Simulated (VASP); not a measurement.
# Ho2O (P4_2/mmc) in VASP: relaxation of cell and atoms with PBE

Aim: the relaxation of cell and atoms of Ho2O with PBE.

All numbers are computed with VASP 6.6.1; they aren't measurements. Logs are shortened: lines on timing, memory, paths and dates and some standing lists are left out, and cuts for length are marked.

### Step 1. The cell of the first run

It takes space group P4_2/mmc (No. 131, tetragonal). Conventional cell: a = 5.032 Å, b = 5.032 Å, c = 5.252 Å, α = 90.00°, β = 90.00°, γ = 90.00°. Within 3.3 Å of Ho (site symmetry mmm) lie 2 Ho at 2.52 Å and 2 O at 2.63 Å. Within 3.3 Å of Ho (site symmetry mmm) lie 4 Ho at 2.52 to 2.63 Å and 2 O at 2.52 Å. O (site symmetry mmm) has 4 Ho at 2.52 to 2.63 Å within 3.3 Å.

The cell was built from a structure type or drawn by symmetry, and may not be a known phase.

### Step 2. Relaxation of cell and atoms, PBE

The input, INCAR:

```
PREC = Accurate
ENCUT = 600
EDIFF = 1E-7
ISMEAR = 0
SIGMA = 0.2
LREAL = False
LASPH = True
NELM = 200
ALGO = Normal
ISIF = 3
LWAVE = False
LCHARG = False
GGA = PE
IBRION = 2
NSW = 36
EDIFFG = -0.08
GGA_COMPAT = False
NELMIN = 4
LMAXMIX = 6
```

The input, KPOINTS:

```
Automatic mesh
0
Gamma
  3 3 3
```

The input, POSCAR:

```
Ho2O
1.0
    5.0322289900      0.0000000000      0.0000000000
    0.0000000000      5.0322289900      0.0000000000
    0.0000000000      0.0000000000      5.2523888000
Ho O
4 2
Direct
    0.5000000000      0.0000000000      0.0000000000
    0.0000000000      0.5000000000      0.5000000000
    0.0000000000      0.0000000000      0.0000000000
    0.0000000000      0.0000000000      0.5000000000
    0.0000000000      0.5000000000      0.0000000000
    0.5000000000      0.0000000000      0.5000000000
```

Potentials or basis: VASP PAW PBE potentials, release 64 (Ho_3, O), 4f in core.

The run is started by

```bash
$ cat potpaw_PBE.64/Ho_3/POTCAR potpaw_PBE.64/O/POTCAR > POTCAR
$ mpirun -np 1 vasp_std > vasp.out
```

OUTCAR:

```text
PREC = Accurate
   ENCUT = 600
   EDIFF = 1E-7
   ISMEAR = 0
   LREAL = False
   LASPH = True
   NELM = 200
   ISIF = 3
   GGA = PE
   IBRION = 2
   NSW = 36
   EDIFFG = -0.08
   NELMIN = 4

 ion  position               nearest neighbor table
   1  0.500  0.000  0.000-   3 2.52   3 2.52   6 2.63   6 2.63   4 3.64   4 3.64   4 3.64   4 3.64

   2  0.000  0.500  0.500-   4 2.52   4 2.52   5 2.63   5 2.63   3 3.64   3 3.64   3 3.64   3 3.64

   3  0.000  0.000  0.000-   1 2.52   5 2.52   5 2.52   1 2.52   4 2.63   4 2.63   2 3.64   2 3.64
                             2 3.64   2 3.64
   4  0.000  0.000  0.500-   2 2.52   6 2.52   2 2.52   6 2.52   3 2.63   3 2.63   1 3.64   1 3.64
                             1 3.64   1 3.64
   5  0.000  0.500  0.000-   3 2.52   3 2.52   2 2.63   2 2.63
   6  0.500  0.000  0.500-   4 2.52   4 2.52   1 2.63   1 2.63

  LATTYP: Found a simple tetragonal cell.
 ALAT       =     5.0322289900
 C/A-ratio  =     1.0437499586

  Lattice vectors:

 A1 = (   5.0322289900,   0.0000000000,   0.0000000000)
 A2 = (   0.0000000000,   5.0322289900,   0.0000000000)
 A3 = (   0.0000000000,   0.0000000000,   5.2523888000)

Analysis of symmetry for initial positions (statically):
=====================================================================
 Subroutine PRICEL returns:
 Original cell was already a primitive cell.

 Routine SETGRP: Setting up the symmetry group for a
 simple tetragonal supercell.

 Subroutine GETGRP returns: Found 16 space group operations
 (whereof  8 operations were pure point group operations)
 out of a pool of 16 trial point group operations.

The static configuration has the point symmetry D_2h.
 The point group associated with its full space group is D_4h.

Analysis of symmetry for dynamics (positions and initial velocities):
=====================================================================
 Subroutine PRICEL returns:
 Original cell was already a primitive cell.

 Routine SETGRP: Setting up the symmetry group for a
 simple tetragonal supercell.

 Subroutine GETGRP returns: Found 16 space group operations
 (whereof  8 operations were pure point group operations)
 out of a pool of 16 trial point group operations.

The dynamic configuration has the point symmetry D_2h.
 The point group associated with its full space group is D_4h.

 Subroutine INISYM returns: Found 16 space group operations
 (whereof  8 operations are pure point group operations),
 and found     1 'primitive' translations

----------------------------------------------------------------------------------------

                                     Primitive cell

[... 64 lines left out ...]
   dimension x,y,z NGX =    40 NGY =   40 NGZ =   42
   dimension x,y,z NGXF=    80 NGYF=   80 NGZF=   84
   ions per type =               4   2
   NGX,Y,Z   is equivalent  to a cutoff of  13.21, 13.21, 13.29 a.u.
   NGXF,Y,Z  is equivalent  to a cutoff of  26.43, 26.43, 26.59 a.u.
 SYSTEM =  unknown system
   PREC   = accura    normal or accurate (medium, high low for compatibility)
   ISTART =      0    job   : 0-new  1-cont  2-samecut
   ICHARG =      2    charge: 1-file 2-atom 10-const
   ISPIN  =      1    spin polarized calculation?
   LNONCOLLINEAR =      F non collinear calculations
   LSORBIT =      F    spin-orbit coupling
   LASPH  =      T    aspherical Exc in radial PAW
   ENCUT  =  600.0 eV  44.10 Ry    6.64 a.u.  10.05 10.05 10.49*2*pi/ulx,y,z
   NELM   =    200;   NELMIN=  4; NELMDL= -5     # of ELM steps
   EDIFF  = 0.1E-06   stopping-criterion for ELM
   LREAL  =      F    real-space projection
   EDIFFG = -.8E-01   stopping-criterion for IOM
   NSW    =     36    number of steps for IOM
   IBRION =      2    ionic relax: 0-MD 1-quasi-New 2-CG
   NFREE  =      1    steps in history (QN), initial steepest desc. (CG)
   ISIF   =      3    stress and relaxation
   ISYM   =      2    0-nonsym 1-usesym 2-fastsym
   POTIM  = 0.5000    time-step for ionic-motion
   TEBEG  =    0.0;   TEEND  =   0.0 temperature during run
   PSTRESS=    0.0 pullay stress
   NELECT =      48.0000    total number of electrons
   NUPDOWN=      -1.0000    fix difference up-down
   EMIN   =  10.00;   EMAX   =-10.00  energy-range for DOS
   EFERMI =   0.00;   METHOD = LEGACY
   ISMEAR =     0;   SIGMA  =   0.20  broadening in eV -4-tet -1-fermi 0-gaus
   EFERMI_NEDOS =   21; number of points for ismear=-14 and -15
   IALGO  =     38    algorithm
   IMIX   =      4    mixing-type and parameters
     AMIX     =   0.40;   BMIX     =  1.00
     AMIX_MAG =   1.60;   BMIX_MAG =  1.00
  volume/ion in A,a.u.               =      22.17       149.60
  Fermi-wavevector in a.u.,A,eV,Ry     =   1.165546  2.202562 18.483475  1.358497
  Thomas-Fermi vector in A             =   2.302070
   LORBIT       =      0    0 simple, 1 ext, 2 COOP (PROOUT), +10 PAW based schemes
   GGA     = PE    functional components
   LHFCALC =     F    Hartree Fock is set to
   AEXX    =    0.0000 exact exchange contribution
   IVDW    =     0    specifies the selected vdW correction
   LEPSILON=     F    determine dielectric tensor
   LRPA    =     F    only Hartree local field effects (RPA)
 conjugate gradient relaxation of ions
 non-spin polarized calculation
 Gauss-broadening in eV      SIGMA  =   0.20
  energy-cutoff  :      600.00
  volume of cell :      133.01
 maximum number of plane-waves:      4473
   NGX = 21   NGY = 21   NGZ = 21

--------------------------------------- Ionic step        1  -------------------------------------------

 number of electron      48.0000008 magnetization

 Free energy of the ion-electron system (eV)
  ---------------------------------------------------
  ext. energy  EPLUGINS =         0.00000000
  ---------------------------------------------------
  free energy    TOTEN  =       -27.02251570 eV

  energy without entropy =      -26.95724542  energy(sigma->0) =      -26.98988056

 E-fermi :   3.0202     XC(G=0):  -9.7999

 val. band max:        2.7631907660   @ k =   0.3333   0.3333   0.0000
 cond. band min:       3.0842316752   @ k =   0.3333   0.0000   0.0000
 fundamental gap:      0.3210409093
 Fermi energy:         3.0202157244

 k-point     1 :       0.0000    0.0000    0.0000
  band No.  band energies     occupation
      1     -23.5481      2.00000
      2     -23.5481      2.00000
      3     -22.4707      2.00000
      4     -21.6401      2.00000
      5     -21.6401      2.00000
      6     -21.2238      2.00000
[... 454 lines left out ...]
--------------------------------------- Ionic step        8  -------------------------------------------

 number of electron      48.0000007 magnetization

 Free energy of the ion-electron system (eV)
  ---------------------------------------------------
  ext. energy  EPLUGINS =         0.00000000
  ---------------------------------------------------
  free energy    TOTEN  =       -28.44929193 eV

  energy without entropy =      -28.28622937  energy(sigma->0) =      -28.36776065

 E-fermi :   1.5062     XC(G=0):  -8.4377

 val. band max:        1.4952944208   @ k =   0.3333   0.3333   0.3333
 cond. band min:       1.5466869261   @ k =   0.3333   0.0000   0.3333
 fundamental gap:      0.0513925053
 Fermi energy:         1.5061946638

 k-point     1 :       0.0000    0.0000    0.0000
  band No.  band energies     occupation
      1     -25.1399      2.00000
      2     -23.3568      2.00000
      3     -23.3568      2.00000
      4     -23.3143      2.00000
      5     -23.3143      2.00000
      6     -22.7060      2.00000
[... 208 lines left out ...]
  FREE ENERGIE OF THE ION-ELECTRON SYSTEM (eV)
  ---------------------------------------------------
  free  energy   TOTEN  =       -28.4492919321 eV

  energy  without entropy=      -28.2862293684  energy(sigma->0) =      -28.36776065

 reached required accuracy - stopping structural energy minimisation
```

CONTCAR:

```text
Ho2O
   1.00000000000000
     6.0663911165601281   -0.0000000000000000    0.0000000000000000
     0.0000000000000000    6.0663911165601281    0.0000000000000000
     0.0000000000000000    0.0000000000000000    4.8027767981194449
  Ho              O
     4     2
Direct
     0.5000000000000000    1.0000000000000000    0.0000000000000000
     1.0000000000000000    0.5000000000000000    0.5000000000000000
     0.0000000000000000    0.0000000000000000    0.0000000000000000
     0.0000000000000000    0.0000000000000000    0.5000000000000000
     0.0000000000000000    0.5000000000000000    0.0000000000000000
     0.5000000000000000    1.0000000000000000    0.5000000000000000

  0.00000000E+00  0.00000000E+00  0.00000000E+00
  0.00000000E+00  0.00000000E+00  0.00000000E+00
  0.00000000E+00  0.00000000E+00  0.00000000E+00
  0.00000000E+00  0.00000000E+00  0.00000000E+00
  0.00000000E+00  0.00000000E+00  0.00000000E+00
  0.00000000E+00  0.00000000E+00  0.00000000E+00
```

Wall time 4.6 min (1 thread of Intel Xeon Platinum 8488C (Sapphire Rapids), shared host); peak memory 0.27 GiB.

Results:

```
Free energy                           : -28.4493 eV
Relaxed volume                        : 29.46 Å³/atom
Relaxed cell                          : a = 6.066 Å, b = 6.066 Å, c = 4.803 Å, α = 90.00°, β = 90.00°, γ = 90.00°
Space group after relaxing (to 0.1 Å) : P4_2/mmc (No. 131)
Energy gained by relaxing             : 237.8 meV/atom
Ionic steps                           : 8
Pressure after relaxing               : 0.0 GPa
Band gap on the k mesh                : zero (bands 24 and 25 overlap by 1.06 eV)
```

Stress tensor (GPa, compression positive):
```
 0.05  0.00  0.00
 0.00  0.05  0.00
 0.00  0.00 -0.07
```

The path:
| step | energy change (eV) | largest force (eV/Å) | pressure (GPa) | volume (Å³) |
| --- | --- | --- | --- | --- |
| 1 | 0.0000 | 0.0000 | 2.34 | 133.01 |
| 2 | -0.6997 | 0.0000 | 2.01 | 138.83 |
| 3 | -0.8769 | 0.0000 | 6.72 | 143.48 |
| 4 | -1.2741 | 0.0000 | 3.37 | 159.85 |
| 5 | -1.3976 | 0.0000 | -1.13 | 184.90 |
| 6 | -1.4254 | 0.0000 | 0.33 | 176.32 |
| 7 | -1.4259 | 0.0000 | 0.17 | 177.24 |
| 8 | -1.4268 | 0.0000 | 0.01 | 176.75 |

Final structure:
```cif
data_structure
_symmetry_space_group_name_H-M 'P 1'
_symmetry_Int_Tables_number 1
_cell_length_a 6.0664
_cell_length_b 6.0664
_cell_length_c 4.8028
_cell_angle_alpha 90.000
_cell_angle_beta 90.000
_cell_angle_gamma 90.000
_cell_volume 176.75
loop_
_atom_site_label
_atom_site_type_symbol
_atom_site_fract_x
_atom_site_fract_y
_atom_site_fract_z
_atom_site_occupancy
Ho1 Ho 0.50000 0.00000 0.00000 1
Ho2 Ho 0.00000 0.50000 0.50000 1
Ho3 Ho 0.00000 0.00000 0.00000 1
Ho4 Ho 0.00000 0.00000 0.50000 1
O1 O 0.00000 0.50000 0.00000 1
O2 O 0.50000 0.00000 0.50000 1
```

Levels at points of the mesh, in eV from the Fermi level:
| k point | band 21 | band 22 | band 23 | band 24 | band 25 | band 26 | band 27 | band 28 |
| --- | --- | --- | --- | --- | --- | --- | --- | --- |
| (0.00, 0.00, 0.00) | -2.22 | -1.76 | -1.76 | -1.04 | -0.92 | -0.51 | 0.16 | 1.86 |

Caveat: the k points lie up to 0.44 Å⁻¹ apart in the final cell, too coarse for converged energies and pressures of a metal; the electronic state changed during the relaxation; the volume moved by over 15 % at a fixed basis, so the end points are rough; spin-orbit coupling is left out, which moves the levels of the heavy elements; the 4f electrons are frozen in the core, so they carry no moment and show no levels; the run has no spin polarisation. Spin polarisation is off, so any magnetic state and its effect on volume and gap are missing.
